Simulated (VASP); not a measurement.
Level of theory: PBE GGA, VASP's PBE PAW potentials (set 64) (plane waves; VASP 6.6.1).

VASP ran on this input.

**POSCAR**
```
SnTe
6.371630
  0.0000000000   0.5000000000   0.5000000000
  0.5000000000   0.0000000000   0.5000000000
  0.5000000000   0.5000000000   0.0000000000
Sn Te
1 1
Cartesian
  0.0005970000   0.0187990000  -0.0074530000
  0.4994030000   0.4812010000   0.5074530000
```

### INCAR
```
SYSTEM = SnTe
PREC = Accurate
ENCUT = 300
EDIFF = 1E-6
NELM = 100
ALGO = Normal
LREAL = .FALSE.
LASPH = .TRUE.
ISMEAR = 1
SIGMA = 0.272
GGA = PE
LMAXMIX = 4
LWAVE = .FALSE.
LCHARG = .FALSE.
ISIF = 2
```

### KPOINTS
```
kpoints
0
Gamma
  9 9 9
0 0 0
```

POTCAR, in this order: Sn_d Te (PBE.64 set). Program: vasp_std.

At this cut-off the stress carries a Pulay error, which pulls relaxed volumes low.

Estimate the energy per atom (σ→0), pressure, largest force.

| Quantity | Result |
|---|---|
| energy per atom (σ→0) | -3.773 eV/atom |
| pressure | 1.34 GPa |
| largest force | 0.257 eV/Å |

File OSZICAR:
```
...
DAV:   6    -0.754401534602E+01    0.52628E-01   -0.13020E-01 12340   0.251E+00    0.286E+00
DAV:   7    -0.754479538745E+01   -0.78004E-03   -0.51399E-02 12486   0.124E+00    0.788E-01
DAV:   8    -0.754504188112E+01   -0.24649E-03   -0.68736E-03 11648   0.704E-01    0.187E-01
DAV:   9    -0.754517709403E+01   -0.13521E-03   -0.51089E-04 12352   0.230E-01    0.338E-02
DAV:  10    -0.754519442981E+01   -0.17336E-04   -0.66366E-05 11006   0.657E-02    0.188E-02
DAV:  11    -0.754520236311E+01   -0.79333E-05   -0.26449E-05 11264   0.411E-02    0.179E-02
DAV:  12    -0.754520195578E+01    0.40733E-06   -0.17651E-06  9328   0.941E-03
   1 F= -.75452020E+01 E0= -.75460779E+01  d E =0.262788E-02
```

The structure comes from a computed database's SnTe entry; how it stands against other phases isn't given here. The cell was not relaxed at this level, atoms are displaced from their ideal sites.
